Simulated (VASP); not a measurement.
# ScOs3 (I4/mmm) in VASP: notebook

Runs on ScOs3. Level: PBE. Tasks: single point, relaxation of cell and atoms.

Program: VASP 6.6.1. These are calculated values, not measurements. Logs are shortened: lines on timing, memory, paths and dates and some standing lists are left out, and cuts for length are marked.

## Step 1: The cell of the first run

Symmetry: I4/mmm, No. 139, tetragonal system. The conventional cell has a = 3.924 Å, b = 3.924 Å, c = 8.010 Å, α = 90.00°, β = 90.00°, γ = 90.00°. Os (site symmetry 4/mmm) has 4 Sc at 2.77 Å and 8 Os at 2.80 Å within 3.7 Å. Within 3.7 Å of Os (site symmetry -4m2) lie 8 Os at 2.77 to 2.80 Å and 4 Sc at 2.80 Å. Within 3.7 Å of Sc (site symmetry 4/mmm) lie 12 Os at 2.77 to 2.80 Å.

## Step 2: Single point, PBE

Input file INCAR:

```
SYSTEM = ScOs3
ALGO = Normal
EDIFF = 1E-6
ENCUT = 520
GGA = PE
ISIF = 2
ISMEAR = -1
LASPH = .True.
LCHARG = .False.
LREAL = .False.
LWAVE = .False.
NBANDS = 26
NELM = 80
PREC = Accurate
SIGMA = 0.05
```

Input file KPOINTS:

```
k-points
0
Gamma
  9 9 9
  0 0 0
```

Input file POSCAR:

```
ScOs3
1.0
   -1.9619634910      1.9619634910      4.0052405683
    1.9619634910     -1.9619634910      4.0052405683
    1.9619634910      1.9619634910     -4.0052405683
Os Sc
3 1
Direct
    0.5000000000      0.5000000000      0.0000000000
    0.2500000000      0.7500000000      0.5000000000
    0.7500000000      0.2500000000      0.5000000000
    0.0000000000      0.0000000000      0.0000000000
```

Potentials or basis: VASP PAW PBE potentials, release 64 (Os, Sc_sv).

Command:

```bash
$ cat potpaw_PBE.64/Os/POTCAR potpaw_PBE.64/Sc_sv/POTCAR > POTCAR
$ mpirun -np 1 vasp_std > vasp.out
```

OUTCAR:

```text
SYSTEM = ScOs3
   EDIFF = 1E-6
   ENCUT = 520
   GGA = PE
   ISIF = 2
   ISMEAR = -1
   LASPH = .True.
   LREAL = .False.
   NELM = 80
   PREC = Accurate

 ion  position               nearest neighbor table
   1  0.500  0.500  0.000-   4 2.77   4 2.77   4 2.77   4 2.77   3 2.80   2 2.80   3 2.80   3 2.80
                             2 2.80   2 2.80   3 2.80   2 2.80
   2  0.250  0.750  0.500-   3 2.77   3 2.77   3 2.77   3 2.77   4 2.80   1 2.80   4 2.80   1 2.80
                             4 2.80   4 2.80   1 2.80   1 2.80
   3  0.750  0.250  0.500-   2 2.77   2 2.77   2 2.77   2 2.77   4 2.80   1 2.80   4 2.80   4 2.80
                             1 2.80   1 2.80   4 2.80   1 2.80
   4  0.000  0.000  0.000-   1 2.77   1 2.77   1 2.77   1 2.77   3 2.80   2 2.80   3 2.80   2 2.80
                             3 2.80   3 2.80   2 2.80   2 2.80

  LATTYP: Found a body centered tetragonal cell.
 ALAT       =     3.9239269820
 C/A-ratio  =     2.0414450048

  Lattice vectors:

 A1 = (  -1.9619634910,   1.9619634910,   4.0052405683)
 A2 = (   1.9619634910,  -1.9619634910,   4.0052405683)
 A3 = (   1.9619634910,   1.9619634910,  -4.0052405683)

Analysis of symmetry for initial positions (statically):
=====================================================================
 Subroutine PRICEL returns:
 Original cell was already a primitive cell.

 Routine SETGRP: Setting up the symmetry group for a
 body centered tetragonal supercell.

 Subroutine GETGRP returns: Found 16 space group operations
 (whereof 16 operations were pure point group operations)
 out of a pool of 16 trial point group operations.

The static configuration has the point symmetry D_4h.

Analysis of symmetry for dynamics (positions and initial velocities):
=====================================================================
 Subroutine PRICEL returns:
 Original cell was already a primitive cell.

 Routine SETGRP: Setting up the symmetry group for a
 body centered tetragonal supercell.

 Subroutine GETGRP returns: Found 16 space group operations
 (whereof 16 operations were pure point group operations)
 out of a pool of 16 trial point group operations.

The dynamic configuration has the point symmetry D_4h.

 Subroutine INISYM returns: Found 16 space group operations
 (whereof 16 operations are pure point group operations),
 and found     1 'primitive' translations

----------------------------------------------------------------------------------------

                                     Primitive cell
[... 90 lines left out ...]
   LNONCOLLINEAR =      F non collinear calculations
   LSORBIT =      F    spin-orbit coupling
   LASPH  =      T    aspherical Exc in radial PAW
   ENCUT  =  520.0 eV  38.22 Ry    6.18 a.u.   9.06  9.06  9.06*2*pi/ulx,y,z
   NELM   =     80;   NELMIN=  2; NELMDL= -5     # of ELM steps
   EDIFF  = 0.1E-05   stopping-criterion for ELM
   LREAL  =      F    real-space projection
   EDIFFG = 0.1E-04   stopping-criterion for IOM
   NSW    =      0    number of steps for IOM
   IBRION =     -1    ionic relax: 0-MD 1-quasi-New 2-CG
   NFREE  =      0    steps in history (QN), initial steepest desc. (CG)
   ISIF   =      2    stress and relaxation
   ISYM   =      2    0-nonsym 1-usesym 2-fastsym
   POTIM  = 0.5000    time-step for ionic-motion
   TEBEG  =    0.0;   TEEND  =   0.0 temperature during run
   PSTRESS=    0.0 pullay stress
   NELECT =      35.0000    total number of electrons
   NUPDOWN=      -1.0000    fix difference up-down
   EMIN   =  10.00;   EMAX   =-10.00  energy-range for DOS
   EFERMI =   0.00;   METHOD = LEGACY
   ISMEAR =    -1;   SIGMA  =   0.05  broadening in eV -4-tet -1-fermi 0-gaus
   EFERMI_NEDOS =   21; number of points for ismear=-14 and -15
   IALGO  =     38    algorithm
   IMIX   =      4    mixing-type and parameters
     AMIX     =   0.40;   BMIX     =  1.00
     AMIX_MAG =   1.60;   BMIX_MAG =  1.00
  volume/ion in A,a.u.               =      15.42       104.04
  Fermi-wavevector in a.u.,A,eV,Ry     =   1.355420  2.561373 24.996142  1.837165
  Thomas-Fermi vector in A             =   2.482509
   LORBIT       =      0    0 simple, 1 ext, 2 COOP (PROOUT), +10 PAW based schemes
   GGA     = PE    functional components
[... 5 lines left out ...]
 non-spin polarized calculation
  energy-cutoff  :      520.00
  volume of cell :       61.67
 maximum number of plane-waves:      1687
   NGX = 19   NGY = 19   NGZ = 19

 number of electron      35.0000003 magnetization

 Free energy of the ion-electron system (eV)
  ---------------------------------------------------
  ext. energy  EPLUGINS =         0.00000000
  ---------------------------------------------------
  free energy    TOTEN  =       -39.57001726 eV

  energy without entropy =      -39.52339022  energy(sigma->0) =      -39.54670374

 E-fermi :   7.3746     XC(G=0): -13.0958

 val. band max:        7.3691204062   @ k =  -0.3333   0.2222   0.0000
 cond. band min:       7.3750741622   @ k =  -0.4444   0.2222   0.1111
 fundamental gap:      0.0059537560
 Fermi energy:         7.3746448689

 k-point     1 :       0.0000    0.0000    0.0000
  band No.  band energies     occupation
      1     -40.7293      2.00000
      2     -19.4894      2.00000
      3     -19.4531      2.00000
      4     -19.4531      2.00000
      5      -1.4507      2.00000
      6       1.7626      2.00000
[... 685 lines left out ...]
     25      11.7749      0.00000
     26      12.0491      0.00000

 [... further k-points ...]

------------------------ aborting loop because EDIFF is reached ----------------------------------------

  FORCE on cell =-STRESS in cart. coord.  units (eV):
  Direction    XX          YY          ZZ          XY          YZ          ZX
  --------------------------------------------------------------------------------------
  -------------------------------------------------------------------------------------
  Total        0.0550430      0.0550430      0.0925805      0.0000000     -0.0000000      0.0000000
  in kB        1.4300210      1.4300210      2.4052471      0.0000000     -0.0000000      0.0000000
  external PRESSURE =       1.7550964 kB  Pullay stress =       0.0000000 kB

 VOLUME and BASIS-vectors are now :
 -----------------------------------------------------------------------------
  energy-cutoff  :      520.00
  volume of cell :       61.67
      direct lattice vectors                 reciprocal lattice vectors
    -1.961963491  1.961963491  4.005240568     0.000000000  0.254846740  0.124836447
     1.961963491 -1.961963491  4.005240568     0.254846740  0.000000000  0.124836447
     1.961963491  1.961963491 -4.005240568     0.254846740  0.254846740  0.000000000

 POSITION                                       TOTAL-FORCE (eV/Angst)
 -----------------------------------------------------------------------------------
      0.00000      0.00000      4.00524         0.000000     -0.000000     -0.000000
      1.96196     -0.00000      2.00262         0.000000     -0.000000     -0.000000
     -0.00000      1.96196      2.00262        -0.000000      0.000000      0.000000
      0.00000      0.00000      0.00000         0.000000     -0.000000     -0.000000
 -----------------------------------------------------------------------------------
    total drift:                               -0.000000      0.000000      0.000000

  FREE ENERGIE OF THE ION-ELECTRON SYSTEM (eV)
  ---------------------------------------------------
  free  energy   TOTEN  =       -39.5700172603 eV

  energy  without entropy=      -39.5233902200  energy(sigma->0) =      -39.54670374
```

stdout:

```text
POSCAR found type information on POSCAR OsSc
 POSCAR found :  2 types and       4 ions
 scaLAPACK will be used
 LDA part: xc-table for (Slater+PW92), standard interpolation
 POSCAR, INCAR and KPOINTS ok, starting setup
 FFT: planning ... GRIDC
 FFT: planning ... GRID_SOFT
 FFT: planning ... GRID
 WAVECAR not read
 entering main loop
```

It took 82 s on 1 thread of Intel Xeon Platinum 8488C (Sapphire Rapids), shared host; peak memory 0.26 GiB.

Results:

```yaml
Free_energy: -39.5700 eV
Pressure: 0.2 GPa
Band_gap_on_the_k_mesh: zero (an odd number of electrons rules out a gap without spin polarisation)
```

Stress tensor (GPa, compression positive):
```
0.14 0.00 0.00
0.00 0.14 0.00
0.00 0.00 0.24
```

Levels at points of the mesh, in eV from the Fermi level:
```tsv
k point	band 13	band 14	band 15	band 16	band 17	band 18	band 19	band 20	band 21	band 22
(0.00, 0.00, 0.00)	-2.77	-1.36	-0.46	-0.46	-0.34	0.05	1.26	2.81	3.12	3.24
```

Caveat: spin-orbit coupling is left out, which moves the levels of the heavy elements.

## Step 3: Relaxation of cell and atoms, PBE

This run uses another cell than the first one, of 17.23 Å³/atom.

Input file INCAR:

```
ALGO = Normal
EDIFF = 1E-6
EDIFFG = -0.015
ENCUT = 600
GGA = PE
IBRION = 2
ISIF = 3
ISMEAR = -1
LASPH = True
LCHARG = False
LREAL = False
LWAVE = False
NELM = 100
NSW = 90
PREC = Accurate
SIGMA = 0.05
```

Input file KPOINTS:

```
k-points
0
Gamma
  9 9 9
```

Input file POSCAR:

```
ScOs3
1.0
   -2.0575000000      2.0575000000      4.0695000000
    2.0575000000     -2.0575000000      4.0695000000
    2.0575000000      2.0575000000     -4.0695000000
Os Sc
3 1
Direct
    0.5000000000      0.5000000000      0.0000000000
    0.2500000000      0.7500000000      0.5000000000
    0.7500000000      0.2500000000      0.5000000000
    0.0000000000      0.0000000000      0.0000000000
```

Potentials or basis: VASP PAW PBE potentials, release 64 (Os, Sc_sv).

Command:

```bash
$ cat potpaw_PBE.64/Os/POTCAR potpaw_PBE.64/Sc_sv/POTCAR > POTCAR
$ mpirun -np 1 vasp_std > vasp.out
```

Run time: 12 min. Hardware: 1 thread of Intel Xeon Platinum 8488C (Sapphire Rapids), shared host; peak memory 0.33 GiB.

The run converged. Its results:

| Quantity | Value |
| --- | --- |
| Free energy | -39.5734 eV |
| Relaxed volume | 15.43 Å³/atom |
| Relaxed cell | a = 4.876 Å, b = 4.876 Å, c = 4.876 Å, α = 132.54°, β = 132.54°, γ = 69.37° |
| Space group after relaxing (to 0.1 Å) | I4/mmm (No. 139) |
| Pressure after relaxing | 0.0 GPa |
| Band gap on the k mesh | zero (an odd number of electrons rules out a gap without spin polarisation) |

Final structure:
```
CELL_PARAMETERS angstrom
-1.96207 1.96207 4.00924
1.96207 -1.96207 4.00924
1.96207 1.96207 -4.00924
ATOMIC_POSITIONS crystal
Os 0.50000 0.50000 0.00000
Os 0.25000 0.75000 0.50000
Os 0.75000 0.25000 0.50000
Sc 0.00000 0.00000 0.00000
```

Levels at points of the mesh, in eV from the Fermi level:
```
           k point  band 14  band 15  band 16  band 17  band 18  band 19  band 20  band 21
(0.00, 0.00, 0.00)    -1.36    -0.45    -0.45    -0.34     0.05     1.26     2.79     3.11
```

Caveat: spin-orbit coupling is left out, which moves the levels of the heavy elements.
